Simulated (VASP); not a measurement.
Input of a VASP 6.6.1 run:

Contents of POSCAR:

```
CsRe
1.0
    0.0000000000      3.4223023900      3.4223023900
    3.4223023900      0.0000000000      3.4223023900
    3.4223023900      3.4223023900      0.0000000000
Cs Re
1 1
Direct
    0.2500000000      0.2500000000      0.2500000000
    0.5000000000      0.5000000000      0.5000000000
```

Contents of INCAR.step1:

```
  ALGO = Normal
  EDIFF = 1E-5
  ENCUT = 520
  GGA = PE
  ISIF = 2
  ISMEAR = -1
  LASPH = T
  LCHARG = F
  LMAXMIX = 4
  LREAL = F
  LWAVE = T
  NBANDS = 15
  NELM = 100
  PREC = Accurate
  SIGMA = 0.05
```

The input INCAR.step2:

```
  ALGO = Normal
  EDIFF = 1E-7
  ENCUT = 520
  ISIF = 2
  ISMEAR = -1
  ISTART = 1
  LASPH = T
  LCHARG = F
  LMAXMIX = 4
  LREAL = F
  LWAVE = F
  METAGGA = MBJ
  NBANDS = 15
  NELM = 100
  PREC = Accurate
  SIGMA = 0.05
```

KPOINTS

```
k-points
0
Gamma
  7 7 7
```

KPOINTS_OPT

```
path GXWKGLUWLK,UX
10
line-mode
reciprocal
 0.0000000000  0.0000000000  0.0000000000  G
 0.5000000000  0.0000000000  0.5000000000  X

 0.5000000000  0.0000000000  0.5000000000  X
 0.5000000000  0.2500000000  0.7500000000  W

 0.5000000000  0.2500000000  0.7500000000  W
 0.3750000000  0.3750000000  0.7500000000  K

 0.3750000000  0.3750000000  0.7500000000  K
 0.0000000000  0.0000000000  0.0000000000  G

 0.0000000000  0.0000000000  0.0000000000  G
 0.5000000000  0.5000000000  0.5000000000  L

 0.5000000000  0.5000000000  0.5000000000  L
 0.6250000000  0.2500000000  0.6250000000  U

 0.6250000000  0.2500000000  0.6250000000  U
 0.5000000000  0.2500000000  0.7500000000  W

 0.5000000000  0.2500000000  0.7500000000  W
 0.5000000000  0.5000000000  0.5000000000  L

 0.5000000000  0.5000000000  0.5000000000  L
 0.3750000000  0.3750000000  0.7500000000  K

 0.6250000000  0.2500000000  0.6250000000  U
 0.5000000000  0.0000000000  0.5000000000  X
```

Potentials or basis: VASP PAW PBE potentials, release 64 (Cs_sv, Re).

Run with:

```console
$ cat potpaw_PBE.64/Cs_sv/POTCAR potpaw_PBE.64/Re/POTCAR > POTCAR
$ cp INCAR.step1 INCAR
$ mpirun -np 1 vasp_std > vasp.out
$ cp INCAR.step2 INCAR
$ mpirun -np 1 vasp_std > vasp.out
```

**Question.** What does it give for the band gap along the path?

**Answer.** None (metal or under the smearing width).

Levels at the corners of the path, in eV from the Fermi level:
```
point  band 4  band 5  band 6  band 7  band 8  band 9  band 10  band 11  band 12  band 13
    Γ   -9.34   -2.16   -0.89   -0.89    0.47    0.47     0.47     3.29     3.29     3.29
    X   -9.37   -1.22   -0.97   -0.39   -0.16   -0.16     0.81     2.02     5.08     5.89
    X   -9.37   -1.22   -0.97   -0.39   -0.16   -0.16     0.81     2.02     5.08     5.89
    W   -9.37   -1.06   -1.06   -0.63   -0.02    0.20     0.49     2.90     3.46     5.00
    W   -9.37   -1.06   -1.06   -0.63   -0.02    0.20     0.49     2.90     3.46     5.00
    K   -9.36   -1.16   -0.88   -0.64    0.00    0.04     0.51     2.50     4.53     4.63
    K   -9.36   -1.16   -0.88   -0.64    0.00    0.04     0.51     2.50     4.53     4.63
    Γ   -9.34   -2.16   -0.89   -0.89    0.47    0.47     0.47     3.29     3.29     3.29
    Γ   -9.34   -2.16   -0.89   -0.89    0.47    0.47     0.47     3.29     3.29     3.29
    L   -9.34   -0.75   -0.75   -0.64   -0.43    0.03     0.03     2.89     4.04     4.04
    L   -9.34   -0.75   -0.75   -0.64   -0.43    0.03     0.03     2.89     4.04     4.04
    U   -9.36   -1.16   -0.88   -0.64    0.00    0.04     0.51     2.50     4.53     4.63
    U   -9.36   -1.16   -0.88   -0.64    0.00    0.04     0.51     2.50     4.53     4.63
    W   -9.37   -1.06   -1.06   -0.63   -0.02    0.20     0.49     2.90     3.46     5.00
    W   -9.37   -1.06   -1.06   -0.63   -0.02    0.20     0.49     2.90     3.46     5.00
    L   -9.34   -0.75   -0.75   -0.64   -0.43    0.03     0.03     2.89     4.04     4.04
    L   -9.34   -0.75   -0.75   -0.64   -0.43    0.03     0.03     2.89     4.04     4.04
    K   -9.36   -1.16   -0.88   -0.64    0.00    0.04     0.51     2.50     4.53     4.63
    U   -9.36   -1.16   -0.88   -0.64    0.00    0.04     0.51     2.50     4.53     4.63
    X   -9.37   -1.22   -0.97   -0.39   -0.16   -0.16     0.81     2.02     5.08     5.89
```

Caveat: spin-orbit coupling is left out, which moves the levels of the heavy elements.

The TB-mBJ band structure behind this (2 atoms in its input) needed 5 min of wall time on one MPI rank of Intel Xeon Platinum 8259CL (Skylake/Cascade Lake). The host was shared with other jobs, which can slow a run.
